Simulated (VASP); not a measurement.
The input files of a VASP run:

### INCAR
```
SYSTEM = Ni3Fe
PREC = Accurate
ENCUT = 400
EDIFF = 1E-6
NELM = 100
ALGO = Normal
LREAL = .FALSE.
LASPH = .TRUE.
ISMEAR = 1
SIGMA = 0.1
GGA = PE
LMAXMIX = 4
ISPIN = 2
MAGMOM = 3.0 0.7 0.7 0.7
LORBIT = 10
LWAVE = .FALSE.
LCHARG = .FALSE.
ISIF = 2
```

**POSCAR**
```
Ni3Fe
1
    3.5500000000     0.0000000000     0.0000000000
    0.0000000000     3.5500000000     0.0000000000
    0.0000000000     0.0000000000     3.5500000000
Fe Ni
1 3
Cartesian
  0.0000000000   0.0000000000   0.0000000000
  0.0000000000   0.5000000000   0.5000000000
  0.5000000000   0.0000000000   0.5000000000
  0.5000000000   0.5000000000   0.0000000000
```

**KPOINTS**
```
Automatic mesh
0
Gamma
7 7 7
0 0 0
```

POTCAR, in this order: Fe Ni (PBE.64 set). Program: vasp_std.

Output

standard output:
```
 POSCAR found type information on POSCAR FeNi
 POSCAR found :  2 types and       4 ions
 Reading from existing POTCAR
 Reading from existing POTCAR
 LDA part: xc-table for (Slater+PW92), standard interpolation

 -----------------------------------------------------------------------------
|                                                                             |
|           W    W    AA    RRRRR   N    N  II  N    N   GGGG   !!!           |
|           W    W   A  A   R    R  NN   N  II  NN   N  G    G  !!!           |
|           W    W  A    A  R    R  N N  N  II  N N  N  G       !!!           |
|           W WW W  AAAAAA  RRRRR   N  N N  II  N  N N  G  GGG   !            |
|           WW  WW  A    A  R   R   N   NN  II  N   NN  G    G                |
|           W    W  A    A  R    R  N    N  II  N    N   GGGG   !!!           |
|                                                                             |
|     The distance between some ions is very small. Please check the          |
|     nearest-neighbor list in the OUTCAR file.                               |
|     I HOPE YOU KNOW WHAT YOU ARE DOING!                                     |
|                                                                             |
 -----------------------------------------------------------------------------

 POSCAR, INCAR and KPOINTS ok, starting setup
 WAVECAR not read
 entering main loop
       N       E                     dE             d eps       ncg     rms          rms(c)

 -----------------------------------------------------------------------------
|                                                                             |
|     EEEEEEE  RRRRRR   RRRRRR   OOOOOOO  RRRRRR      ###     ###     ###     |
|     E        R     R  R     R  O     O  R     R     ###     ###     ###     |
|     E        R     R  R     R  O     O  R     R     ###     ###     ###     |
|     EEEEE    RRRRRR   RRRRRR   O     O  RRRRRR       #       #       #      |
|     E        R   R    R   R    O     O  R   R                               |
|     E        R    R   R    R   O     O  R    R      ###     ###     ###     |
|     EEEEEEE  R     R  R     R  OOOOOOO  R     R     ###     ###     ###     |
|                                                                             |
|     EDDAV: Call to ZHEGV failed. Returncode = 9 2 16                        |
|                                                                             |
|       ---->  I REFUSE TO CONTINUE WITH THIS SICK JOB ... BYE!!! <----       |
|                                                                             |
 -----------------------------------------------------------------------------
```

### Question
From input and log, find the fault in this run and mend it.

### Answer
The cause: fractional coordinates stand under the word Cartesian. VASP stops with an error: EDDAV: Call to ZHEGV failed. Returncode = 9 2 16 ----> I REFUSE TO CONTINUE WITH THIS SICK JOB ... BYE!!! <---- To mend it, correct POSCAR.
**POSCAR**
```
Ni3Fe
1
    3.5500000000     0.0000000000     0.0000000000
    0.0000000000     3.5500000000     0.0000000000
    0.0000000000     0.0000000000     3.5500000000
Fe Ni
1 3
Direct
  0.0000000000   0.0000000000   0.0000000000
  0.0000000000   0.5000000000   0.5000000000
  0.5000000000   0.0000000000   0.5000000000
  0.5000000000   0.5000000000   0.0000000000
```
The mended run (PBE GGA, plane waves, VASP's PBE PAW potentials (set 64)) converges, and its OSZICAR ends with
```
   1 F= -.24997554E+02 E0= -.24996926E+02  d E =-.188506E-02  mag=     4.9475
```

The compound is Ni3Fe in the L1_2 structure. The cell was not relaxed at this level, atoms are displaced from their ideal sites.
